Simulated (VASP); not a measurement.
Computed with PBE GGA, VASP's PBE PAW potentials (set 64) (plane waves; VASP).

Input for VASP

POSCAR:
```
WSi2
8.06490
 -0.2049808429   0.2049808429   0.5000000000
  0.2049808429  -0.2049808429   0.5000000000
  0.2049808429   0.2049808429  -0.5000000000
Si W
2 1
Cartesian
  0.0105958697   0.0042836897   0.6578430000
 -0.0167621034  -0.0073805402   0.3473920000
  0.0061664387   0.0030966456  -0.0052345000
```

### INCAR
```
SYSTEM = WSi2
PREC = Accurate; ENCUT = 180; LREAL = .FALSE.
LASPH = .TRUE.
EDIFF = 1E-6; NELM = 100; ALGO = Normal
LMAXMIX = 6
ISMEAR = 1; SIGMA = 0.1
GGA = PE
ISIF = 2
LWAVE = .FALSE.; LCHARG = .FALSE.
```

### KPOINTS
```
K-points
0
Gamma
  8 8 10
```

POTCAR, in this order: Si W_sv (PBE.64 set). Program: vasp_std.

The resulting files:

**OSZICAR**
```
       N       E                     dE             d eps       ncg     rms          rms(c)
DAV:   1     0.528208634880E+02    0.52821E+02   -0.62021E+03 10582   0.721E+02
DAV:   2    -0.239426980858E+02   -0.76764E+02   -0.75701E+02 11876   0.209E+02
DAV:   3    -0.253282329357E+02   -0.13855E+01   -0.13734E+01 12744   0.282E+01
DAV:   4    -0.253353759256E+02   -0.71430E-02   -0.70136E-02 11443   0.206E+00
DAV:   5    -0.253354336721E+02   -0.57747E-04   -0.57745E-04 12625   0.174E-01    0.271E+01
DAV:   6    -0.244310027382E+02    0.90443E+00   -0.58675E+00 11771   0.165E+01    0.104E+01
DAV:   7    -0.243282142712E+02    0.10279E+00   -0.52563E-01 11155   0.367E+00    0.537E+00
DAV:   8    -0.243004879646E+02    0.27726E-01   -0.88142E-02 12723   0.238E+00    0.385E-01
DAV:   9    -0.242999779744E+02    0.50999E-03   -0.19253E-03 11029   0.341E-01    0.199E-01
DAV:  10    -0.242999041765E+02    0.73798E-04   -0.43919E-04 12611   0.189E-01    0.426E-02
DAV:  11    -0.242998996944E+02    0.44822E-05   -0.56891E-05 11960   0.560E-02    0.174E-02
DAV:  12    -0.242999001668E+02   -0.47240E-06   -0.36404E-06  9908   0.136E-02
   1 F= -.24299900E+02 E0= -.24299966E+02  d E =0.198365E-03
```

### OUTCAR
```
------------------------ aborting loop because EDIFF is reached ----------------------------------------
  FORCE on cell =-STRESS in cart. coord.  units (eV):
  Direction    XX          YY          ZZ          XY          YZ          ZX
  --------------------------------------------------------------------------------------
  Total       -4.8271930     -4.5548230     -4.7118706      0.6181223     -0.3645267     -0.6949358
  in kB     -175.4493405   -165.5497695   -171.2578295     22.4662949    -13.2491007    -25.2581621
  external PRESSURE =    -170.7523132 kB  Pullay stress =       0.0000000 kB
  volume of cell :       44.08
      direct lattice vectors                 reciprocal lattice vectors
    -1.653150000  1.653150000  4.032450000     0.000000000  0.302452893  0.123994098
     1.653150000 -1.653150000  4.032450000     0.302452893  0.000000000  0.123994098
     1.653150000  1.653150000 -4.032450000     0.302452893  0.302452893  0.000000000
 POSITION                                       TOTAL-FORCE (eV/Angst)
 -----------------------------------------------------------------------------------
      0.08545      0.03455      5.30544        -0.524510     -0.223779      0.779768
      1.51797      1.59363     -1.23077         1.381508      0.705147     -1.649713
      0.04973      0.02497     -0.04222        -0.856998     -0.481368      0.869945
 -----------------------------------------------------------------------------------
    total drift:                                0.000191      0.000043      0.000027
  FREE ENERGIE OF THE ION-ELECTRON SYSTEM (eV)
  ---------------------------------------------------
  free  energy   TOTEN  =       -24.2999001668 eV

  energy  without entropy=      -24.3000985317  energy(sigma->0) =      -24.29996629
```
(Selected blocks of OUTCAR.)

At this cut-off the stress carries a Pulay error, which pulls relaxed volumes low.

The structure is a typed WSi2 crystal. The cell was not relaxed at this level, atoms are displaced from their ideal sites. The run is one of a series of settings (ENCUT = 180 and the lattice scaled by 1.03 against the base run, so the stress reflects both changes), some of them coarse on purpose.
